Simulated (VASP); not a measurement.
All values below come from PBE GGA, VASP's PBE PAW potentials (set 64) (plane waves; VASP 6.6.1).

VASP ran on this input.

### INCAR
```
SYSTEM = CdHg7Te8
PREC = Accurate
ENCUT = 400
EDIFF = 1E-6
NELM = 100
ALGO = Normal
LREAL = Auto
LASPH = .TRUE.
ISMEAR = 1
SIGMA = 0.1
GGA = PE
LMAXMIX = 6
LWAVE = .FALSE.
LCHARG = .FALSE.
IBRION = 2
ISIF = 3
NSW = 60
EDIFFG = -0.02
```

KPOINTS:
```
Regular mesh
0
Gamma
 4 4 4
0 0 0
```

### POSCAR
```
CdHg7Te8
1
   -0.0000000000     6.6639744420     6.6639744420
    6.6639744420    -0.0000000000     6.6639744420
    6.6639744420     6.6639744420     0.0000000000
Hg Te Cd
7 8 1
Direct
  0.0000140930   0.9999859070   0.0000140930
  0.0000140930   0.9999859070   0.4999859070
  0.0000000000   0.5000000000   0.0000000000
  0.0000140930   0.5000140930   0.4999859070
  0.4999859070   0.9999859070   0.0000140930
  0.4999859070   0.5000140930   0.0000140930
  0.4999859070   0.5000140930   0.4999859070
  0.1249972926   0.1250081221   0.1249972926
  0.1253268081   0.1248910640   0.6248910640
  0.1249972926   0.6249972926   0.1249972926
  0.1249972926   0.6249972926   0.6250081221
  0.6248910640   0.1248910640   0.1253268081
  0.6248910640   0.1248910640   0.6248910640
  0.6250081221   0.6249972926   0.1249972926
  0.6248910640   0.6253268081   0.6248910640
  0.5000000000   0.0000000000   0.5000000000
```

POTCAR, in this order: Hg Te Cd (PBE.64 set). Program: vasp_std.

Output

File OSZICAR:
```
       N       E                     dE             d eps       ncg     rms          rms(c)
DAV:   1     0.854908023616E+03    0.85491E+03   -0.53735E+04  1376   0.117E+03
DAV:   2     0.261906803336E+02   -0.82872E+03   -0.79288E+03  1524   0.295E+02
DAV:   3    -0.308353331753E+02   -0.57026E+02   -0.56267E+02  1576   0.752E+01
DAV:   4    -0.319568139449E+02   -0.11215E+01   -0.11183E+01  1568   0.955E+00
DAV:   5    -0.319748901544E+02   -0.18076E-01   -0.18070E-01  1562   0.132E+00    0.177E+01
DAV:   6    -0.303626476927E+02    0.16122E+01   -0.43047E+00  1510   0.115E+01    0.141E+01
DAV:   7    -0.303535146418E+02    0.91331E-02   -0.16309E+00  1460   0.355E+00    0.532E+00
DAV:   8    -0.303390760752E+02    0.14439E-01   -0.17051E-01  1460   0.215E+00    0.170E+00
DAV:   9    -0.303403668140E+02   -0.12907E-02   -0.17711E-02  1450   0.704E-01    0.570E-01
DAV:  10    -0.303400641915E+02    0.30262E-03   -0.27198E-03  1540   0.241E-01    0.139E-01
DAV:  11    -0.303401543539E+02   -0.90162E-04   -0.12587E-03  1470   0.143E-01    0.784E-02
DAV:  12    -0.303401460218E+02    0.83321E-05   -0.15636E-04  1468   0.592E-02    0.502E-02
DAV:  13    -0.303401554208E+02   -0.93990E-05   -0.23042E-05  1448   0.149E-02    0.182E-02
DAV:  14    -0.303401616976E+02   -0.62769E-05   -0.13457E-05  1448   0.137E-02    0.778E-03
DAV:  15    -0.303401625851E+02   -0.88748E-06   -0.32132E-07   822   0.218E-03
   1 F= -.30340163E+02 E0= -.30341034E+02  d E =-.303402E+02
       N       E                     dE             d eps       ncg     rms          rms(c)
DAV:   1    -0.304542379204E+02   -0.11408E+00   -0.24585E+00  1440   0.789E+00    0.249E+00
DAV:   2    -0.303556996480E+02    0.98538E-01   -0.28801E-01  1430   0.321E+00    0.748E-01
DAV:   3    -0.303458901945E+02    0.98095E-02   -0.34686E-02  1440   0.725E-01    0.786E-01
DAV:   4    -0.303443672511E+02    0.15229E-02   -0.37319E-03  1458   0.244E-01    0.180E-01
DAV:   5    -0.303438316924E+02    0.53556E-03   -0.24723E-03  1464   0.246E-01    0.118E-01
DAV:   6    -0.303438598485E+02   -0.28156E-04   -0.18137E-04  1436   0.670E-02    0.770E-02
DAV:   7    -0.303438499507E+02    0.98979E-05   -0.41152E-05  1536   0.309E-02    0.258E-02
DAV:   8    -0.303438537758E+02   -0.38251E-05   -0.16484E-05  1492   0.125E-02    0.120E-02
DAV:   9    -0.303438539070E+02   -0.13124E-06   -0.61322E-07   808   0.282E-03
   2 F= -.30343854E+02 E0= -.30344660E+02  d E =-.369132E-02
```

OUTCAR:
```
------------------------ aborting loop because EDIFF is reached ----------------------------------------
  FORCE on cell =-STRESS in cart. coord.  units (eV):
  Direction    XX          YY          ZZ          XY          YZ          ZX
  --------------------------------------------------------------------------------------
  Total        0.2417059      0.2417059      0.2417059     -0.0000000     -0.0000000      0.0000000
  in kB        0.6604033      0.6604033      0.6604033     -0.0000000     -0.0000000      0.0000000
  external PRESSURE =       0.6604033 kB  Pullay stress =       0.0000000 kB
  volume of cell :      586.39
      direct lattice vectors                 reciprocal lattice vectors
     0.000000000  6.643335535  6.643335535    -0.075263397  0.075263397  0.075263397
     6.643335535 -0.000000000  6.643335535     0.075263397 -0.075263397  0.075263397
     6.643335535  6.643335535 -0.000000000     0.075263397  0.075263397 -0.075263397
 POSITION                                       TOTAL-FORCE (eV/Angst)
 -----------------------------------------------------------------------------------
      6.64334      0.00022      6.64334        -0.000000     -0.000115     -0.000000
      9.96478      3.32167      6.64334         0.000115     -0.000000     -0.000000
      9.96500     13.28667      9.96500        -0.000000     -0.000000     -0.000000
      6.64334      3.32167      3.32189        -0.000000     -0.000000     -0.000115
      6.64334      3.32167      9.96478        -0.000000     -0.000000      0.000115
      3.32189      3.32167      6.64334        -0.000115     -0.000000     -0.000000
      6.64334      6.64311      6.64334        -0.000000      0.000115     -0.000000
      1.66100      1.66067      1.66100         0.001722     -0.001722      0.001722
      4.98053      4.98447      1.66281        -0.010925      0.010925      0.010925
      4.98233      1.66067      4.98233        -0.001722     -0.001722     -0.001722
      8.30434      4.98267      4.98233         0.001722      0.001722     -0.001722
      1.66281      4.98447      4.98053         0.010925      0.010925     -0.010925
      4.98053      8.30220      4.98053        -0.010925     -0.010925     -0.010925
      4.98233      4.98267      8.30434        -0.001722      0.001722      0.001722
      8.30614      8.30220      8.30614         0.010925     -0.010925      0.010925
      9.96500      6.64334      9.96500        -0.000000     -0.000000     -0.000000
 -----------------------------------------------------------------------------------
    total drift:                               -0.000002     -0.000002     -0.000002
  FREE ENERGIE OF THE ION-ELECTRON SYSTEM (eV)
  ---------------------------------------------------
  free  energy   TOTEN  =       -30.3438539070 eV

  energy  without entropy=      -30.3462721025  energy(sigma->0) =      -30.34465997

 reached required accuracy - stopping structural energy minimisation
```
(Selected blocks of OUTCAR.)

File CONTCAR:
```
CdHg7Te8
   1.00000000000000
     0.0000000000000000    6.6433355353561900    6.6433355353561900
     6.6433355353561900   -0.0000000000000000    6.6433355353561900
     6.6433355353561900    6.6433355353561900   -0.0000000000000000
  Hg              Te              Cd
     7     8     1
Direct
     0.0000166749734855    0.9999833250265144    0.0000166749734855
     0.0000166749734855    0.9999833250265144    0.4999833250265145
     1.0000000000000000    0.5000000000000000    1.0000000000000000
     0.0000166749734855    0.5000166749734856    0.4999833250265145
     0.4999833250265145    0.9999833250265144    0.0000166749734855
     0.4999833250265145    0.5000166749734856    0.0000166749734855
     0.4999833250265145    0.5000166749734856    0.4999833250265145
     0.1249873659204161    0.1250379021387499    0.1249873659204161
     0.1254452454025633    0.1248515848991485    0.6248515848991485
     0.1249873659204161    0.6249873659204161    0.1249873659204161
     0.1249873659204161    0.6249873659204161    0.6250379021387499
     0.6248515848991485    0.1248515848991485    0.1254452454025633
     0.6248515848991485    0.1248515848991485    0.6248515848991485
     0.6250379021387499    0.6249873659204161    0.1249873659204161
     0.6248515848991485    0.6254452454025633    0.6248515848991485
     0.5000000000000000    1.0000000000000000    0.5000000000000000
```
